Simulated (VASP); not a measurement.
# SiSnGe with optB86b-vdW: from relaxation to properties, part 2 of 5

Aim: relax SiSnGe, then compute properties on the relaxed cell. The cell is invented: it takes the structure of a Materials Project entry for SrSiGe (space group 187 there), with some of its atoms replaced by other elements, volume scaled by an estimate. It may not be a known or stable phase.

VASP 6.6.1, plane waves and PAW; the level of theory is named at each step.

Still holding for the runs below: The k-mesh is coarse for a metal.

So far. Step 2 (Rough relaxation of the start cell): It ends with forces that vanish by symmetry and a pressure of 0.09 GPa.

### 3. Relaxing cell and atoms (optB86b-vdW)

Level of this step: optB86b-vdW; plane waves and PAW (Sn_d, Ge_d, Si); invented cell (VASP).

Properties are meant for the cell that this level of theory prefers, so cell and atoms are relaxed first (ISIF = 3) until forces and stress are small; EDIFFG sets the threshold.

INCAR reads:

```
SYSTEM = SiSnGe
PREC = Accurate
ENCUT = 410
EDIFF = 1E-06
NELM = 100
ISMEAR = 0
SIGMA = 0.05
LREAL = .FALSE.
ALGO = Normal
GGA = MK
AGGAC = 0
LUSE_VDW = .TRUE.
PARAM1 = 0.1234
PARAM2 = 1
LASPH = .TRUE.
NBANDS = 22
LORBIT = 11
LWAVE = .FALSE.
LCHARG = .FALSE.
IBRION = 2
NSW = 60
ISIF = 3
EDIFFG = -0.01
```

POSCAR reads:

```
SiSnGe
1.0
    4.1515718391      0.0000000000      0.0000000000
   -2.0757859196      3.5953667058      0.0000000000
    0.0000000000      0.0000000000      4.5450825020
Sn Ge Si
1 1 1
Direct
    0.6666666700      0.3333333300      0.0000000000
    0.0000000000      0.0000000000      0.5000000000
    0.3333333300      0.6666666700      0.5000000000
```

KPOINTS reads:

```
Automatic mesh
0
Gamma
6 6 5
0 0 0
```

Potentials, in the order of the species: Sn_d, Ge_d and Si (PBE family, release 64).

The run is started by

```bash
> mpirun -np 1 vasp_std
```

The program printed:

```text
[banner, memory and clock lines left out]
running    1 mpi-ranks, on    1 nodes
 distrk:  each k-point on    1 cores,    1 groups
 distr:  one band on    1 cores,    1 groups

 POSCAR found type information on POSCAR SnGeSi
 POSCAR found :  3 types and       3 ions
 [... a notice as in an earlier step ...]

 [... a notice as in an earlier step ...]

 LDA part: xc-table for (Slater+PW92), standard interpolation
 POSCAR, INCAR and KPOINTS ok, starting setup
 FFT: planning ... GRIDC
 FFT: planning ... GRID_SOFT
 FFT: planning ... GRID
 WAVECAR not read
 entering main loop
       N       E                     dE             d eps       ncg     rms          rms(c)
DAV:   1     0.232351423938E+03    0.23235E+03   -0.14327E+04  1014   0.253E+03
DAV:   2     0.270620196786E+02   -0.20529E+03   -0.19733E+03   930   0.546E+02
DAV:   3    -0.386046687462E+01   -0.30922E+02   -0.30454E+02  1140   0.151E+02
DAV:   4    -0.508348987725E+01   -0.12230E+01   -0.12224E+01  1020   0.344E+01
DAV:   5    -0.511341205994E+01   -0.29922E-01   -0.29920E-01  1188   0.568E+00    0.347E+00
DAV:   6    -0.491577266751E+01    0.19764E+00   -0.21504E-01  1148   0.386E+00    0.193E+00
DAV:   7    -0.489528302530E+01    0.20490E-01   -0.77919E-02  1164   0.179E+00    0.690E-01
DAV:   8    -0.489330564356E+01    0.19774E-02   -0.13178E-02  1116   0.112E+00    0.125E-01
DAV:   9    -0.489320785047E+01    0.97793E-04   -0.14283E-03  1076   0.444E-01    0.642E-02
DAV:  10    -0.489320757113E+01    0.27934E-06   -0.23203E-04  1032   0.122E-01    0.222E-02
DAV:  11    -0.489320997113E+01   -0.24000E-05   -0.33542E-05  1228   0.505E-02    0.112E-02
DAV:  12    -0.489320962429E+01    0.34685E-06   -0.20852E-06   840   0.157E-02
   1 F= -.48932096E+01 E0= -.48903838E+01  d E =-.489321E+01
 curvature:   0.00 expect dE= 0.000E+00 dE for cont linesearch  0.000E+00
 trial: gam= 0.00000 g(F)=  0.343E-43 g(S)=  0.102E-01 ort = 0.000E+00 (trialstep = 0.100E+01)
 search vector abs. value=  0.102E-01
 bond charge predicted
       N       E                     dE             d eps       ncg     rms          rms(c)
DAV:   1    -0.498091056843E+01   -0.87701E-01   -0.16419E+00  1128   0.190E+01    0.163E+00
DAV:   2    -0.492200011500E+01    0.58910E-01   -0.12422E-01  1088   0.546E+00    0.859E-01
DAV:   3    -0.490204285199E+01    0.19957E-01   -0.44821E-02  1254   0.298E+00    0.171E-01
DAV:   4    -0.490094411114E+01    0.10987E-02   -0.37845E-03  1206   0.856E-01    0.691E-02
DAV:   5    -0.490085976772E+01    0.84343E-04   -0.20921E-04  1290   0.162E-01    0.296E-02
DAV:   6    -0.490085280918E+01    0.69585E-05   -0.36368E-05  1086   0.828E-02    0.118E-02
DAV:   7    -0.490085180293E+01    0.10062E-05   -0.28122E-06   844   0.250E-02    0.373E-03
DAV:   8    -0.490085185688E+01   -0.53952E-07   -0.55487E-07   600   0.672E-03
   2 F= -.49008519E+01 E0= -.48984557E+01  d E =-.764223E-02
[... from here on, the cycles between the ionic steps are left out ...]
   3 F= -.49020039E+01 E0= -.48993900E+01  d E =-.879428E-02
   4 F= -.49090478E+01 E0= -.49048539E+01  d E =-.704392E-02
   5 F= -.49631049E+01 E0= -.49611006E+01  d E =-.611010E-01
   6 F= -.50124468E+01 E0= -.50107964E+01  d E =-.110443E+00
   7 F= -.50243666E+01 E0= -.50223092E+01  d E =-.122363E+00
   8 F= 0.59209481E+01 E0= 0.59219062E+01  d E =0.108230E+02
   9 F= -.50288837E+01 E0= -.50268265E+01  d E =-.126880E+00
  10 F= -.50296996E+01 E0= -.50278506E+01  d E =-.127696E+00
  11 F= -.50253964E+01 E0= -.50233543E+01  d E =0.430318E-02
 trial-energy change:    0.004303  1 .order    0.001079   -0.062177    0.064335
 step:   0.8147(harm=  0.8828)  dis= 0.00000  next Energy=    -5.043500 (dE=-0.138E-01)
 bond charge predicted
       N       E                     dE             d eps       ncg     rms          rms(c)
DAV:   1    -0.551670386310E+01   -0.49131E+00   -0.83481E+00  1140   0.436E+01    0.387E+00
DAV:   2    -0.514667640885E+01    0.37003E+00   -0.64726E-01  1082   0.132E+01    0.187E+00
DAV:   3    -0.504971875885E+01    0.96958E-01   -0.21911E-01  1202   0.685E+00    0.401E-01
DAV:   4    -0.504437371550E+01    0.53450E-02   -0.76290E-03  1100   0.106E+00    0.201E-01
DAV:   5    -0.504326306335E+01    0.11107E-02   -0.11929E-03  1030   0.420E-01    0.525E-02
DAV:   6    -0.504326688558E+01   -0.38222E-05   -0.70737E-05  1166   0.977E-02    0.298E-02
DAV:   7    -0.504326362653E+01    0.32591E-05   -0.76289E-06   964   0.230E-02    0.731E-03
DAV:   8    -0.504326364033E+01   -0.13793E-07   -0.11534E-06   590   0.945E-03
  12 F= -.50432636E+01 E0= -.50416882E+01  d E =-.135640E-01
 curvature:  -0.44 expect dE=-0.840E-05 dE for cont linesearch -0.840E-05
 trial: gam=-0.02296 g(F)=  0.336E-43 g(S)=  0.191E-04 ort = 0.814E-03 (trialstep = 0.160E+01)
 search vector abs. value=  0.115E-07
 reached required accuracy - stopping structural energy minimisation
```

It took 11 min on 1 MPI rank of AMD EPYC 7R43, shared host; peak memory 0.34 GiB.

Parts of OUTCAR (step 3):

```text
  LATTYP: Found a hexagonal cell.
 ALAT       =     4.1515718391
 C/A-ratio  =     1.0947859457

The static configuration has the point symmetry D_3h.

 Found     21 irreducible k-points:

   k-points           NKPTS =     21   k-points in BZ     NKDIM =     21   number of bands    NBANDS=     22

   dimension x,y,z NGX =    28 NGY =   28 NGZ =   30
   dimension x,y,z NGXF=    56 NGYF=   56 NGZF=   60

   ENCUT  =  410.0 eV  30.13 Ry    5.49 a.u.   6.85  6.85  7.50*2*pi/ulx,y,z

   NELECT =      32.0000    total number of electrons

 E-fermi :   7.7440

 k-point     1 :       0.0000    0.0000    0.0000
  band No.  band energies     occupation
    ...
     13       3.6631      2.00000
     14       5.0141      2.00000
     15       5.0141      2.00000
     16       5.4354      2.00000
     17       5.4354      2.00000
     18       8.6790      0.00000
     19      12.4875      0.00000
     20      14.2188      0.00000
     21      16.2751      0.00000
     22      17.1872      0.00000

 k-point     2 :       0.1667    0.0000    0.0000
  band No.  band energies     occupation
    ...
     12       1.5286      2.00000
     13       2.6433      2.00000
     14       3.9187      2.00000
     15       5.7913      2.00000
     16       6.9999      2.00000
     17       7.9104      0.00000
     18       8.9367      0.00000
     19      12.7601      0.00000
     20      13.6558      0.00000
     21      15.5137      0.00000
    ...

Total vdW correction in eV:      5.2303173

  Total        0.0213258      0.0213258      0.0167428     -0.0000000      0.0000000     -0.0000000
  in kB        0.5511822      0.5511822      0.4327299     -0.0000000      0.0000000     -0.0000000
  external PRESSURE =       0.5116981 kB  Pullay stress =       0.0000000 kB

  energy-cutoff  :      410.00
  volume of cell :       61.99
      direct lattice vectors                 reciprocal lattice vectors
     4.682823004 -0.000000000  0.000000000     0.213546401  0.123291071 -0.000000000
    -2.341411502  4.055443721 -0.000000000     0.000000000  0.246582142 -0.000000000
     0.000000000  0.000000000  3.264183822    -0.000000000  0.000000000  0.306355296

 POSITION                                       TOTAL-FORCE (eV/Angst)
 -----------------------------------------------------------------------------------
      2.34141      1.35181      0.00000         0.000000     -0.000000     -0.000000
     -2.34141      4.05544      1.63209        -0.000000      0.000000      0.000000
     -0.00000      2.70363      1.63209        -0.000000      0.000000     -0.000000
 -----------------------------------------------------------------------------------
    total drift:                               -0.000010      0.000006     -0.000000

  FREE ENERGIE OF THE ION-ELECTRON SYSTEM (eV)
  ---------------------------------------------------
  free  energy   TOTEN  =        -5.0432636403 eV

  energy  without entropy=       -5.0401128508  energy(sigma->0) =       -5.04168825

Total vdW correction in eV:      5.2303177

 total charge
# of ion       s       p       d       tot
------------------------------------------
    1        1.291   0.881  10.003  12.175
    2        1.256   0.958  10.024  12.238
    3        0.876   0.666   0.000   1.542
--------------------------------------------------
tot          3.424   2.505  20.027  25.956

[... 2 parts as in an earlier step ...]

[... 7 further parts left out ...]
```

After so large a change of volume the plane waves of the start cell no longer fit, so the final stress carries a basis-set error.

Step by step:

```
step  energy less that of the first step (eV)  largest force (eV/Å)  pressure (GPa)  volume (Å³)
   1                                   0.0000                0.0000            0.72        67.84
   2                                  -0.0076                0.0000           -0.14        68.84
   3                                  -0.0088                0.0000           -0.69        69.44
   4                                  -0.0158                0.0000           -0.56        69.18
   5                                  -0.0699                0.0000           -0.51        68.31
   6                                  -0.1192                0.0000           -0.44        66.24
   7                                  -0.1312                0.0000            1.59        60.68
   8                                  10.8142                0.0000          117.60        43.32
   9                                  -0.1357                0.0000            1.82        60.44
  10                                  -0.1365                0.0000            2.25        59.98
  11                                  -0.1322                0.0000           -2.18        64.47
  12                                  -0.1501                0.0000            0.05        61.99
```

| cell as run | before | after | change |
| --- | --- | --- | --- |
| a (Å) | 4.152 | 4.683 | +12.8 % |
| b (Å) | 4.152 | 4.683 | +12.8 % |
| c (Å) | 4.545 | 3.264 | -28.2 % |
| volume (Å³/atom) | 22.61 | 20.66 | -8.6 % |

The relaxed structure:

```cif
data_structure
_symmetry_space_group_name_H-M 'P 1'
_symmetry_Int_Tables_number 1
_cell_length_a 4.6828
_cell_length_b 4.6828
_cell_length_c 3.2642
_cell_angle_alpha 90.000
_cell_angle_beta 90.000
_cell_angle_gamma 120.000
_cell_volume 61.99
loop_
_atom_site_label
_atom_site_type_symbol
_atom_site_fract_x
_atom_site_fract_y
_atom_site_fract_z
_atom_site_occupancy
Sn1 Sn 0.66667 0.33333 0.00000 1
Ge2 Ge 0.00000 0.00000 0.50000 1
Si3 Si 0.33333 0.66667 0.50000 1
```

Numbers from this step:

```yaml
irreducible_k_points: 21
free_energy_toten: -5.043 eV
energy_at_zero_smearing: -5.042 eV
fermi_energy: 7.744 eV
pressure: 0.05117 GPa
scf_cycles_over_all_ionic_steps: 104
```

It ends with forces that vanish by symmetry and a pressure of 0.05 GPa.

### 4. Second relaxation

The basis stayed that of the start cell while the cell moved. A rerun from the cell reached resets it; the error of the finite cutoff stays. The mesh changes with the cell too.

INCAR is that of step 3.

POSCAR reads:

```
SiSnGe
1.0
    4.6828230043      0.0000000000      0.0000000000
   -2.3414115022      4.0554437214      0.0000000000
    0.0000000000      0.0000000000      3.2641838224
Sn Ge Si
1 1 1
Direct
    0.6666666700      0.3333333300      0.0000000000
    0.0000000000      0.0000000000      0.5000000000
    0.3333333300      0.6666666700      0.5000000000
```

KPOINTS reads:

```
Automatic mesh
0
Gamma
6 6 7
0 0 0
```

The run is started by

```bash
> mpirun -np 1 vasp_std
```

The program printed:

```text
[... set-up lines as in an earlier step ...]
 entering main loop
       N       E                     dE             d eps       ncg     rms          rms(c)
DAV:   1     0.225847368682E+03    0.22585E+03   -0.13996E+04  1370   0.255E+03
DAV:   2     0.265532237864E+02   -0.19929E+03   -0.19271E+03  1244   0.563E+02
DAV:   3    -0.403776123621E+01   -0.30591E+02   -0.30065E+02  1460   0.150E+02
DAV:   4    -0.510629641886E+01   -0.10685E+01   -0.10653E+01  1438   0.315E+01
DAV:   5    -0.513267389289E+01   -0.26377E-01   -0.26374E-01  1488   0.527E+00    0.260E+00
DAV:   6    -0.506200509136E+01    0.70669E-01   -0.87202E-02  1580   0.316E+00    0.146E+00
DAV:   7    -0.504699587144E+01    0.15009E-01   -0.44946E-02  1448   0.179E+00    0.331E-01
DAV:   8    -0.504582281616E+01    0.11731E-02   -0.53220E-03  1442   0.717E-01    0.884E-02
DAV:   9    -0.504580743329E+01    0.15383E-04   -0.50566E-04  1516   0.172E-01    0.541E-02
DAV:  10    -0.504580767376E+01   -0.24047E-06   -0.58347E-05  1632   0.717E-02    0.223E-02
DAV:  11    -0.504580975334E+01   -0.20796E-05   -0.83951E-06  1504   0.316E-02    0.413E-03
DAV:  12    -0.504580936757E+01    0.38577E-06   -0.99685E-07   798   0.138E-02
   1 F= -.50458094E+01 E0= -.50444540E+01  d E =-.504581E+01
 curvature:   0.00 expect dE= 0.000E+00 dE for cont linesearch  0.000E+00
 trial: gam= 0.00000 g(F)=  0.290E-43 g(S)=  0.114E-01 ort = 0.000E+00 (trialstep = 0.100E+01)
 search vector abs. value=  0.114E-01
 bond charge predicted
       N       E                     dE             d eps       ncg     rms          rms(c)
DAV:   1    -0.510374354803E+01   -0.57934E-01   -0.10748E+00  1590   0.975E+00    0.122E+00
DAV:   2    -0.507204724020E+01    0.31696E-01   -0.31124E-02  1518   0.200E+00    0.729E-01
DAV:   3    -0.505708696797E+01    0.14960E-01   -0.22940E-02  1892   0.152E+00    0.965E-02
DAV:   4    -0.505702451762E+01    0.62450E-04   -0.27603E-03  1370   0.579E-01    0.489E-02
DAV:   5    -0.505701450791E+01    0.10010E-04   -0.12244E-04  1842   0.106E-01    0.190E-02
DAV:   6    -0.505701170502E+01    0.28029E-05   -0.11431E-05  1406   0.366E-02    0.425E-03
DAV:   7    -0.505701161606E+01    0.88960E-07   -0.77512E-07   826   0.114E-02
   2 F= -.50570116E+01 E0= -.50564189E+01  d E =-.112022E-01
[...]
3 F= -.50706433E+01 E0= -.50703997E+01  d E =-.248339E-01
[...]
4 F= -.50705494E+01 E0= -.50702836E+01  d E =-.247401E-01
[...]
5 F= -.50706525E+01 E0= -.50704048E+01  d E =-.248431E-01
[...]
6 F= -.50698088E+01 E0= -.50694321E+01  d E =0.843664E-03
[...]
7 F= -.50716327E+01 E0= -.50713921E+01  d E =-.980189E-03
[...]
8 F= -.50718083E+01 E0= -.50715765E+01  d E =-.175643E-03
 trial-energy change:   -0.000176  1 .order   -0.000126   -0.000362    0.000110
 step:   1.1863(harm=  1.0720)  dis= 0.00000  next Energy=    -5.071817 (dE=-0.184E-03)
 bond charge predicted
       N       E                     dE             d eps       ncg     rms          rms(c)
DAV:   1    -0.507188135880E+01   -0.72263E-04   -0.14886E-03  1432   0.466E-01    0.485E-02
DAV:   2    -0.507182916801E+01    0.52191E-04   -0.85468E-05  1500   0.135E-01    0.268E-02
DAV:   3    -0.507180873078E+01    0.20437E-04   -0.41596E-05  1658   0.898E-02    0.476E-03
DAV:   4    -0.507180761050E+01    0.11203E-05   -0.46386E-06  1192   0.297E-02    0.181E-03
DAV:   5    -0.507180747043E+01    0.14008E-06   -0.19262E-07   640   0.538E-03
   9 F= -.50718075E+01 E0= -.50715759E+01  d E =-.174806E-03
 curvature:  -0.48 expect dE=-0.439E-05 dE for cont linesearch -0.224E-05
 trial: gam=-0.11697 g(F)=  0.478E-44 g(S)=  0.912E-05 ort = 0.351E-04 (trialstep = 0.136E+01)
 search vector abs. value=  0.454E-05
 reached required accuracy - stopping structural energy minimisation
```

Wall time 6.7 min (1 MPI rank); peak memory 0.33 GiB.

Parts of OUTCAR (step 4):

```text
  LATTYP: Found a hexagonal cell.
 ALAT       =     4.6828230043
 C/A-ratio  =     0.6970547081

The static configuration has the point symmetry D_3h.

 Found     28 irreducible k-points:

   k-points           NKPTS =     28   k-points in BZ     NKDIM =     28   number of bands    NBANDS=     22

   dimension x,y,z NGX =    32 NGY =   32 NGZ =   24
   dimension x,y,z NGXF=    64 NGYF=   64 NGZF=   48

   ENCUT  =  410.0 eV  30.13 Ry    5.49 a.u.   7.73  7.73  5.39*2*pi/ulx,y,z

   NELECT =      32.0000    total number of electrons

 E-fermi :   7.6785

 k-point     1 :       0.0000    0.0000    0.0000
  band No.  band energies     occupation
    ...
     14       5.0433      2.00000
     15       5.0433      2.00000
     16       5.6590      2.00000
     17       5.6590      2.00000
     18       7.5880      1.98954
     19      11.6510      0.00000
     20      13.6437      0.00000
     21      15.5475      0.00000
     22      16.7584      0.00000

 k-point     2 :       0.1667    0.0000    0.0000
  band No.  band energies     occupation
    ...
     12       1.6942      2.00000
     13       2.8872      2.00000
     14       3.9895      2.00000
     15       6.0009      2.00000
     16       7.1916      2.00000
     17       7.8601      0.00000
     18       8.0764      0.00000
     19      12.0362      0.00000
     20      12.9880      0.00000
     21      14.7198      0.00000
    ...

Total vdW correction in eV:      5.2500028

  Total       -0.0102335     -0.0102335     -0.0189064      0.0000000      0.0000000     -0.0000000
  in kB       -0.2626880     -0.2626880     -0.4853145      0.0000000      0.0000000     -0.0000000
  external PRESSURE =      -0.3368968 kB  Pullay stress =       0.0000000 kB

  energy-cutoff  :      410.00
  volume of cell :       62.42
      direct lattice vectors                 reciprocal lattice vectors
     4.594642354  0.000000000 -0.000000000     0.217644796  0.125657281  0.000000000
    -2.297321177  3.979077036  0.000000000    -0.000000000  0.251314561  0.000000000
     0.000000000 -0.000000000  3.413988776     0.000000000 -0.000000000  0.292912504

 POSITION                                       TOTAL-FORCE (eV/Angst)
 -----------------------------------------------------------------------------------
      2.29732      1.32636      3.41399         0.000000      0.000000     -0.000000
      0.00000     -0.00000      1.70699         0.000000     -0.000000      0.000000
     -0.00000      2.65272      1.70699        -0.000000     -0.000000      0.000000
 -----------------------------------------------------------------------------------
    total drift:                               -0.000013      0.000007      0.000000

  FREE ENERGIE OF THE ION-ELECTRON SYSTEM (eV)
  ---------------------------------------------------
  free  energy   TOTEN  =        -5.0718074704 eV

  energy  without entropy=       -5.0713442426  energy(sigma->0) =       -5.07157586

Total vdW correction in eV:      5.2500036

 total charge
# of ion       s       p       d       tot
------------------------------------------
    1        1.298   0.868  10.000  12.166
    2        1.249   0.977  10.028  12.254
    3        0.868   0.679   0.000   1.547
--------------------------------------------------
tot          3.415   2.524  20.028  25.968

[... 2 parts as in an earlier step ...]

[... 7 further parts left out ...]
```

CONTCAR:

```
SiSnGe
   1.00000000000000
     4.5946423538703893    0.0000000000010793   -0.0000000000000000
    -2.2973211769833188    3.9790770358549432    0.0000000000000000
     0.0000000000000000   -0.0000000000000000    3.4139887757367200
  Sn              Ge              Si
     1     1     1
Direct
     0.6666666699999979    0.3333333300000021    1.0000000000000000
     0.0000000000000000    0.0000000000000000    0.5000000000000000
     0.3333333300000021    0.6666666699999979    0.5000000000000000
```

Step by step:

```
step  energy less that of the first step (eV)  largest force (eV/Å)  pressure (GPa)  volume (Å³)
   1                                   0.0000                0.0000            0.24        61.99
   2                                  -0.0112                0.0000           -0.03        62.26
   3                                  -0.0248                0.0000           -0.63        63.00
   4                                  -0.0247                0.0000           -0.57        62.95
   5                                  -0.0248                0.0000           -0.61        62.98
   6                                  -0.0240                0.0000            0.56        61.94
   7                                  -0.0258                0.0000           -0.11        62.54
   8                                  -0.0260                0.0000            0.06        62.39
   9                                  -0.0260                0.0000           -0.03        62.42
```

```csv
"conventional cell, symmetrised",before,after,change
a (Å),4.683,4.595,-1.9 %
b (Å),4.683,4.595,-1.9 %
c (Å),3.264,3.414,+4.6 %
volume (Å³/atom),20.66,20.81,+0.7 %
```

The relaxed structure:

```xyz
3
Lattice="4.5946 0.0000 0.0000 -2.2973 3.9791 0.0000 0.0000 0.0000 3.4140" Properties=species:S:1:pos:R:3 pbc="T T T"
Sn    2.2973    1.3264    0.0000
Ge    0.0000    0.0000    1.7070
Si    0.0000    2.6527    1.7070
```

Numbers from this step:

| Property | Result |
| --- | --- |
| irreducible k-points | 28 |
| free energy (TOTEN) | -5.072 eV |
| energy at zero smearing | -5.072 eV |
| Fermi energy | 7.678 eV |
| pressure | -0.03369 GPa |
| SCF cycles over all ionic steps | 60 |

It ends with forces that vanish by symmetry and a pressure of -0.03 GPa.

[end of part 2 of 5]

[Lines on the potential files, build, host, timing and source positions are cut from VASP's logs without a mark.]

[Logs are printed without paths, hosts, clocks, repeated set-up lines and the standing remarks that a program may print on its own settings, such as how far it seeks lower states.]

[Hosts, paths, dates, database ids (printed as entryN), source tags and the programs' standing remarks are cut or masked in the printed files.]

[A measured line is paired with the nearest computed mode of its activity, which favours agreement.]

[In band tables of VASP the shares of atoms and orbitals are scaled to a sum of 1 inside the atoms' spheres.]
